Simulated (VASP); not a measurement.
# CsTaS2 (P-6m2) in VASP: a series of runs

One crystal, CsTaS2, is run at these levels: PBE, r2SCAN; tasks: single point, band structure.

Program: VASP 6.6.1. These are calculated values, not measurements. Logs are shortened: lines on timing, memory, paths and dates and some standing lists are left out, and cuts for length are marked.

### Step 1. Starting point

Symmetry: P-6m2, No. 187, hexagonal system. The conventional cell has a = 3.542 Å, b = 3.542 Å, c = 8.268 Å, α = 90.00°, β = 90.00°, γ = 120.00°. Around Cs (site symmetry -6m2) lie 6 S at 3.33 Å and 6 Cs at 3.54 Å. Ta (site symmetry -6m2) has 6 S at 2.54 Å as nearest neighbours. S (site symmetry 3m) is surrounded by 3 Ta at 2.54 Å.

The cell was built by a generator and needn't be a form met in nature.

### Step 2. Single point, PBE, 21.57 Å³/atom (strain = -0.04)

INCAR reads:

```
SYSTEM = CsTaS2
  ALGO = Fast
  EDIFF = 1E-6
  ENCUT = 520
  GGA = PE
  ISIF = 2
  ISMEAR = -1
  LASPH = .True.
  LCHARG = .False.
  LREAL = .False.
  LWAVE = .False.
  NELM = 100
  PREC = Accurate
  SIGMA = 0.05
```

KPOINTS reads:

```
k-points
0
Gamma
  7 7 3
  0 0 0
```

POSCAR reads:

```
CsTaS2
1.0
    3.4006848000      0.0000000000      0.0000000000
   -1.7003424000      3.0677900000      0.0000000000
    0.0000000000      0.0000000000      8.2684800000
Cs Ta S
1 1 2
Direct
    0.0000000000      0.0000000000      0.5000000000
    0.3333300000      0.6666700000      0.0000000000
    0.6666700000      0.3333300000      0.1817700000
    0.6666700000      0.3333300000      0.8182300000
```

Potentials or basis: VASP PAW PBE potentials, release 64 (Cs_sv, Ta_pv, S).

Run with:

```sh
> cat potpaw_PBE.64/Cs_sv/POTCAR potpaw_PBE.64/Ta_pv/POTCAR potpaw_PBE.64/S/POTCAR > POTCAR
> mpirun -np 1 vasp_std > vasp.out
```

OUTCAR:

```text
SYSTEM = CsTaS2
   EDIFF = 1E-6
   ENCUT = 520
   GGA = PE
   ISIF = 2
   ISMEAR = -1
   LASPH = .True.
   LREAL = .False.
   NELM = 100
   PREC = Accurate

 ion  position               nearest neighbor table
   1  0.000  0.000  0.500-
   2  0.333  0.667  0.000-   3 2.49   4 2.49   3 2.49   4 2.49   3 2.54   4 2.54
   3  0.667  0.333  0.182-   2 2.49   2 2.49   2 2.54
   4  0.667  0.333  0.818-   2 2.49   2 2.49   2 2.54

  LATTYP: Found a base centered orthorhombic cell.
 ALAT       =     3.4006848000
 B/A-ratio  =     1.8042189620
 C/A-ratio  =     2.4314161665

  Lattice vectors:

 A1 = (   1.7003424000,  -3.0677900000,   0.0000000000)
 A2 = (   1.7003424000,   3.0677900000,   0.0000000000)
 A3 = (   0.0000000000,   0.0000000000,   8.2684800000)

Analysis of symmetry for initial positions (statically):
=====================================================================
 Subroutine PRICEL returns:
 Original cell was already a primitive cell.

 Routine SETGRP: Setting up the symmetry group for a
 base centered orthorhombic supercell.

 Subroutine GETGRP returns: Found  2 space group operations
 (whereof  2 operations were pure point group operations)
 out of a pool of  8 trial point group operations.

The static configuration has the point symmetry C_1h.

Analysis of symmetry for dynamics (positions and initial velocities):
=====================================================================
 Subroutine PRICEL returns:
 Original cell was already a primitive cell.

 Routine SETGRP: Setting up the symmetry group for a
 base centered orthorhombic supercell.

 Subroutine GETGRP returns: Found  2 space group operations
 (whereof  2 operations were pure point group operations)
 out of a pool of  8 trial point group operations.

The dynamic configuration has the point symmetry C_1h.

 Subroutine INISYM returns: Found  2 space group operations
 (whereof  2 operations are pure point group operations),
 and found     1 'primitive' translations

----------------------------------------------------------------------------------------

                                     Primitive cell

  volume of cell :      86.2616

  direct lattice vectors                    reciprocal lattice vectors
     3.400684800  0.000000000  0.000000000     0.294058420  0.162983777  0.000000000
    -1.700342400  3.067790000  0.000000000     0.000000000  0.325967553  0.000000000
     0.000000000  0.000000000  8.268480000     0.000000000  0.000000000  0.120941213

  length of vectors
     3.400684800  3.507491947  8.268480000     0.336205392  0.325967553  0.120941213

  position of ions in fractional coordinates (direct lattice)
     0.000000000  0.000000000  0.500000000
     0.333330000  0.666670000  0.000000000
     0.666670000  0.333330000  0.181770000
     0.666670000  0.333330000  0.818230000

  ion indices of the primitive-cell ions
   primitive index   ion index
                 1           1
                 2           2
                 3           3
                 4           4

----------------------------------------------------------------------------------------

 KPOINTS: k-points

Automatic generation of k-mesh.
 Grid dimensions read from file:
 generate k-points for:    7    7    3

 Generating k-lattice:

  Cartesian coordinates                     Fractional coordinates (reciprocal lattice)
     0.042008346  0.023283397  0.000000000     0.142857143 -0.000000000  0.000000000
     0.000000000  0.046566793  0.000000000     0.000000000  0.142857143  0.000000000
     0.000000000  0.000000000  0.040313738     0.000000000  0.000000000  0.333333333

  Length of vectors
     0.048029342  0.046566793  0.040313738

  Shift w.r.t. Gamma in fractional coordinates (k-lattice)
     0.000000000  0.000000000  0.000000000

 Subroutine IBZKPT returns following result:
 ===========================================

 Found     50 irreducible k-points:

 Following reciprocal coordinates:
            Coordinates               Weight
  0.000000  0.000000  0.000000      1.000000
  0.142857  0.000000  0.000000      2.000000
  0.142857 -0.142857  0.000000      2.000000
  0.285714  0.000000  0.000000      2.000000
  0.285714 -0.285714  0.000000      2.000000
  0.428571 -0.000000  0.000000      2.000000
[... 16 lines left out ...]
  0.428571  0.285714  0.000000      2.000000
  0.000000  0.428571  0.000000      2.000000
 [... further k-points ...]
   k-points           NKPTS =     50   k-points in BZ     NKDIM =     50   number of bands    NBANDS=     20
   number of dos      NEDOS =    301   number of ions     NIONS =      4
   total plane-waves  NPLWV =  50176
   dimension x,y,z NGX =    28 NGY =   28 NGZ =   64
   dimension x,y,z NGXF=    56 NGYF=   56 NGZF=  128
   ions per type =               1   1   2
   NGX,Y,Z   is equivalent  to a cutoff of  13.69, 13.27, 12.87 a.u.
   NGXF,Y,Z  is equivalent  to a cutoff of  27.38, 26.54, 25.74 a.u.
 SYSTEM =  CsTaS2
   PREC   = accura    normal or accurate (medium, high low for compatibility)
   ISTART =      0    job   : 0-new  1-cont  2-samecut
   ICHARG =      2    charge: 1-file 2-atom 10-const
   ISPIN  =      1    spin polarized calculation?
   LNONCOLLINEAR =      F non collinear calculations
   LSORBIT =      F    spin-orbit coupling
   LASPH  =      T    aspherical Exc in radial PAW
   ENCUT  =  520.0 eV  38.22 Ry    6.18 a.u.   6.32  6.52 15.37*2*pi/ulx,y,z
   NELM   =    100;   NELMIN=  2; NELMDL= -5     # of ELM steps
   EDIFF  = 0.1E-05   stopping-criterion for ELM
   LREAL  =      F    real-space projection
   EDIFFG = 0.1E-04   stopping-criterion for IOM
   NSW    =      0    number of steps for IOM
   IBRION =     -1    ionic relax: 0-MD 1-quasi-New 2-CG
   NFREE  =      0    steps in history (QN), initial steepest desc. (CG)
   ISIF   =      2    stress and relaxation
   ISYM   =      2    0-nonsym 1-usesym 2-fastsym
   POTIM  = 0.5000    time-step for ionic-motion
   TEBEG  =    0.0;   TEEND  =   0.0 temperature during run
   PSTRESS=    0.0 pullay stress
   NELECT =      32.0000    total number of electrons
   NUPDOWN=      -1.0000    fix difference up-down
   EMIN   =  10.00;   EMAX   =-10.00  energy-range for DOS
   EFERMI =   0.00;   METHOD = LEGACY
   ISMEAR =    -1;   SIGMA  =   0.05  broadening in eV -4-tet -1-fermi 0-gaus
   EFERMI_NEDOS =   21; number of points for ismear=-14 and -15
   IALGO  =     68    algorithm
   IMIX   =      4    mixing-type and parameters
     AMIX     =   0.40;   BMIX     =  1.00
     AMIX_MAG =   1.60;   BMIX_MAG =  1.00
  volume/ion in A,a.u.               =      21.57       145.53
  Fermi-wavevector in a.u.,A,eV,Ry     =   1.176302  2.222889 18.826204  1.383687
  Thomas-Fermi vector in A             =   2.312668
   LORBIT       =      0    0 simple, 1 ext, 2 COOP (PROOUT), +10 PAW based schemes
   GGA     = PE    functional components
   LHFCALC =     F    Hartree Fock is set to
   AEXX    =    0.0000 exact exchange contribution
   IVDW    =     0    specifies the selected vdW correction
   LEPSILON=     F    determine dielectric tensor
   LRPA    =     F    only Hartree local field effects (RPA)
 non-spin polarized calculation
 RMM-DIIS sequential band-by-band and
  energy-cutoff  :      520.00
  volume of cell :       86.26
 maximum number of plane-waves:      2349
 NGX is ok and might be reduce to    28
   NGX = 13   NGY = 13   NGZ = 31

 number of electron      32.0000001 magnetization

 Free energy of the ion-electron system (eV)
  ---------------------------------------------------
  ext. energy  EPLUGINS =         0.00000000
  ---------------------------------------------------
  free energy    TOTEN  =       -24.82459114 eV

  energy without entropy =      -24.82134174  energy(sigma->0) =      -24.82296644

 E-fermi :   6.7895     XC(G=0): -10.5366

 val. band max:        6.3746543383   @ k =   0.0000   0.0000   0.0000
 cond. band min:       6.7896309589   @ k =   0.0000   0.0000   0.3333
 fundamental gap:      0.4149766206
 Fermi energy:         6.7895387595

 k-point     1 :       0.0000    0.0000    0.0000
  band No.  band energies     occupation
      1     -28.6740      2.00000
      2     -28.6095      2.00000
      3     -28.5505      2.00000
      4     -17.8459      2.00000
      5      -8.5877      2.00000
      6      -7.5720      2.00000
[... 12 lines left out ...]
     19       8.2543      0.00000
     20       8.8895      0.00000

 k-point     2 :       0.1429    0.0000    0.0000
  band No.  band energies     occupation
      1     -28.6663      2.00000
      2     -28.6268      2.00000
      3     -28.5837      2.00000
      4     -17.7091      2.00000
      5      -8.3621      2.00000
      6      -7.4429      2.00000
[... 12 lines left out ...]
     19       8.5235      0.00000
     20       8.7096      0.00000

 k-point     3 :       0.1429   -0.1429    0.0000
  band No.  band energies     occupation
      1     -28.6663      2.00000
      2     -28.6268      2.00000
      3     -28.5837      2.00000
      4     -17.7091      2.00000
      5      -8.3621      2.00000
      6      -7.4429      2.00000
[... 12 lines left out ...]
     19       8.5203      0.00000
     20       8.7374      0.00000

 k-point     4 :       0.2857    0.0000    0.0000
  band No.  band energies     occupation
      1     -28.6981      2.00000
      2     -28.6491      2.00000
      3     -28.6242      2.00000
      4     -17.3755      2.00000
      5      -7.8313      2.00000
      6      -7.1218      2.00000
[... 12 lines left out ...]
     19       8.6087      0.00000
     20       8.8033      0.00000

 k-point     5 :       0.2857   -0.2857    0.0000
  band No.  band energies     occupation
      1     -28.6981      2.00000
      2     -28.6491      2.00000
      3     -28.6242      2.00000
      4     -17.3755      2.00000
      5      -7.8313      2.00000
      6      -7.1218      2.00000
[... 12 lines left out ...]
     19       8.6085      0.00000
     20       8.8035      0.00000
[... 353 lines left out ...]
      6      -6.7353      2.00000
[... 12 lines left out ...]
     19       9.3764      0.00000
     20      10.0729      0.00000

 k-point    22 :       0.2857    0.4286    0.0000
  band No.  band energies     occupation
      1     -28.7516      2.00000
      2     -28.6764      2.00000
      3     -28.6327      2.00000
      4     -17.0074      2.00000
      5      -7.2618      2.00000
      6      -6.7353      2.00000
[... 12 lines left out ...]
     19       9.3717      0.00000
     20      10.0434      0.00000

 k-point    23 :       0.4286    0.2857    0.0000
  band No.  band energies     occupation
      1     -28.7415      2.00000
      2     -28.6999      2.00000
      3     -28.6306      2.00000
      4     -16.9667      2.00000
      5      -7.2356      2.00000
      6      -6.6980      2.00000
[... 12 lines left out ...]
     19       9.4225      0.00000
     20       9.9070      0.00000

 k-point    24 :       0.0000    0.4286    0.0000
  band No.  band energies     occupation
      1     -28.7852      2.00000
      2     -28.6412      2.00000
      3     -28.5873      2.00000
      4     -17.1808      2.00000
      5      -7.5281      2.00000
      6      -6.9182      2.00000
[... 12 lines left out ...]
     19       8.8664      0.00000
     20       9.0022      0.00000

 [... further k-points ...]
[... 5 lines left out ...]
  --------------------------------------------------------------------------------------
  -------------------------------------------------------------------------------------
  Total        3.9464396      1.3006536      1.4228008      0.0002449      0.0000000      0.0000000
  in kB       73.2990513     24.1576412     26.4263392      0.0045483      0.0000000      0.0000000
  external PRESSURE =      41.2943439 kB  Pullay stress =       0.0000000 kB

 VOLUME and BASIS-vectors are now :
 -----------------------------------------------------------------------------
  energy-cutoff  :      520.00
  volume of cell :       86.26
      direct lattice vectors                 reciprocal lattice vectors
     3.400684800  0.000000000  0.000000000     0.294058420  0.162983777  0.000000000
    -1.700342400  3.067790000  0.000000000     0.000000000  0.325967553  0.000000000
     0.000000000  0.000000000  8.268480000     0.000000000  0.000000000  0.120941213

 POSITION                                       TOTAL-FORCE (eV/Angst)
 -----------------------------------------------------------------------------------
      0.00000      0.00000      4.13424         0.000024     -0.068914      0.000000
     -0.00002      2.04520      0.00000         0.000549      0.261337      0.000000
      1.70036      1.02259      1.50296        -0.000287     -0.096211      0.226176
      1.70036      1.02259      6.76552        -0.000287     -0.096211     -0.226176
 -----------------------------------------------------------------------------------
    total drift:                               -0.000001     -0.000041     -0.000000

  FREE ENERGIE OF THE ION-ELECTRON SYSTEM (eV)
  ---------------------------------------------------
  free  energy   TOTEN  =       -24.8245911395 eV

  energy  without entropy=      -24.8213417365  energy(sigma->0) =      -24.82296644
```

Run time: 4.4 min. Hardware: 1 thread of AMD EPYC, shared host; peak memory 0.24 GiB.

Results:

- Free energy: -24.8246 eV
- Pressure: 4.1 GPa
- Largest force: 0.261 eV/Å
- Band gap on the k mesh: 0.10 eV, indirect (least direct gap 0.81 eV)

Caveat: spin-orbit coupling is left out, which moves the levels of the heavy elements; an odd mesh through Γ misses points on the zone boundary, where band edges often lie.

### Step 3. Single point, PBE, 22.01 Å³/atom (strain = -0.02)

INCAR is that of step 2.

KPOINTS is that of step 2.

Changes to POSCAR since step 2:

```diff
@@ -2,4 +2,4 @@
 1.0
-    3.4006848000      0.0000000000      0.0000000000
-   -1.7003424000      3.0677900000      0.0000000000
+    3.4715324000      0.0000000000      0.0000000000
+   -1.7357662000      3.0677900000      0.0000000000
     0.0000000000      0.0000000000      8.2684800000
```

Potentials or basis: VASP PAW PBE potentials, release 64 (Cs_sv, Ta_pv, S).

Run with:

```sh
> cat potpaw_PBE.64/Cs_sv/POTCAR potpaw_PBE.64/Ta_pv/POTCAR potpaw_PBE.64/S/POTCAR > POTCAR
> mpirun -np 1 vasp_std > vasp.out
```

Run time: 4.3 min. Hardware: 1 thread of AMD EPYC, shared host; peak memory 0.24 GiB.

The run converged. Its results:

- Free energy: -24.8852 eV
- Pressure: 2.0 GPa
- Largest force: 0.117 eV/Å
- Band gap on the k mesh: 0.20 eV, indirect (least direct gap 0.81 eV)

Caveat: spin-orbit coupling is left out, which moves the levels of the heavy elements; an odd mesh through Γ misses points on the zone boundary, where band edges often lie.

### Step 4. Band structure, r2SCAN

INCAR reads:

```
SYSTEM = CsTaS2
PREC = Accurate
ENCUT = 520
EDIFF = 1E-6
ISMEAR = -1
SIGMA = 0.05
LREAL = .False.
LASPH = .True.
NELM = 60
ALGO = Normal
ISIF = 2
LWAVE = .False.
LCHARG = .False.
LMAXMIX = 4
METAGGA = R2SCAN
LMIXTAU = .True.
NBANDS = 24
```

KPOINTS reads:

```
Automatic mesh
0
Gamma
  7 7 3
  0 0 0
```

Changes to POSCAR since step 3:

```diff
@@ -2,4 +2,4 @@
 1.0
-    3.4715324000      0.0000000000      0.0000000000
-   -1.7357662000      3.0677900000      0.0000000000
+    3.5423800000      0.0000000000      0.0000000000
+   -1.7711900000      3.0677900000      0.0000000000
     0.0000000000      0.0000000000      8.2684800000
```

KPOINTS_OPT reads:

```
path GMKGALHA,LM,KH
10
line-mode
reciprocal
 0.0000000000  0.0000000000  0.0000000000  G
 0.5000000000  0.0000000000  0.0000000000  M

 0.5000000000  0.0000000000  0.0000000000  M
 0.3333333333  0.3333333333  0.0000000000  K

 0.3333333333  0.3333333333  0.0000000000  K
 0.0000000000  0.0000000000  0.0000000000  G

 0.0000000000  0.0000000000  0.0000000000  G
 0.0000000000  0.0000000000  0.5000000000  A

 0.0000000000  0.0000000000  0.5000000000  A
 0.5000000000  0.0000000000  0.5000000000  L

 0.5000000000  0.0000000000  0.5000000000  L
 0.3333333333  0.3333333333  0.5000000000  H

 0.3333333333  0.3333333333  0.5000000000  H
 0.0000000000  0.0000000000  0.5000000000  A

 0.5000000000  0.0000000000  0.5000000000  L
 0.5000000000  0.0000000000  0.0000000000  M

 0.3333333333  0.3333333333  0.0000000000  K
 0.3333333333  0.3333333333  0.5000000000  H
```

Run with:

```sh
> cat potpaw_PBE.64/Cs_sv/POTCAR potpaw_PBE.64/Ta_pv/POTCAR potpaw_PBE.64/S/POTCAR > POTCAR
> mpirun -np 1 vasp_std > vasp.out
```

Run time: 10 min. Hardware: 1 thread of Intel Xeon Platinum 8488C (Sapphire Rapids), shared host; peak memory 0.28 GiB.

It converged, with:

- Free energy: -94.3756 eV
- Pressure: -0.6 GPa
- Largest force: 0.109 eV/Å
- Band gap on the k mesh: 0.41 eV, indirect (least direct gap 1.04 eV)
- Band gap along the path: 0.25 eV, indirect (least direct gap 0.90 eV)

Forces on the atoms (eV/Å):
```
Cs   0.000  0.000  0.000
Ta   0.000  0.000  0.000
S    0.000  0.000 -0.109
S    0.000  0.000  0.109
```

Stress tensor (GPa, compression positive):
```
-0.80  0.00  0.00
 0.00 -0.80  0.00
 0.00  0.00 -0.28
```

Levels at the corners of the path, in eV from the valence-band top:
| point | band 14 | band 15 | band 16 | band 17 | band 18 | band 19 |
| --- | --- | --- | --- | --- | --- | --- |
| Γ | -3.47 | -2.70 | -0.44 | 1.05 | 1.43 | 1.43 |
| M | -3.68 | -3.67 | -1.82 | 0.37 | 1.40 | 1.89 |
| M | -3.68 | -3.67 | -1.82 | 0.37 | 1.40 | 1.89 |
| K | -4.95 | -4.19 | -0.69 | 0.52 | 2.52 | 2.87 |
| K | -4.95 | -4.19 | -0.69 | 0.52 | 2.52 | 2.87 |
| Γ | -3.47 | -2.70 | -0.44 | 1.05 | 1.43 | 1.43 |
| Γ | -3.47 | -2.70 | -0.44 | 1.05 | 1.43 | 1.43 |
| A | -3.47 | -3.47 | 0.00 | 0.90 | 1.48 | 1.48 |
| A | -3.47 | -3.47 | 0.00 | 0.90 | 1.48 | 1.48 |
| L | -3.79 | -3.66 | -1.58 | 0.25 | 1.82 | 1.88 |
| L | -3.79 | -3.66 | -1.58 | 0.25 | 1.82 | 1.88 |
| H | -4.64 | -3.54 | -0.64 | 0.38 | 1.98 | 2.27 |
| H | -4.64 | -3.54 | -0.64 | 0.38 | 1.98 | 2.27 |
| A | -3.47 | -3.47 | 0.00 | 0.90 | 1.48 | 1.48 |
| L | -3.79 | -3.66 | -1.58 | 0.25 | 1.82 | 1.88 |
| M | -3.68 | -3.67 | -1.82 | 0.37 | 1.40 | 1.89 |
| K | -4.95 | -4.19 | -0.69 | 0.52 | 2.52 | 2.87 |
| H | -4.64 | -3.54 | -0.64 | 0.38 | 1.98 | 2.27 |

Caveat: the PAW data sets were made with another functional, which shifts forces and pressure a little; spin-orbit coupling is left out, which moves the levels of the heavy elements; the mesh misses the band edges, which the band path finds closer together.
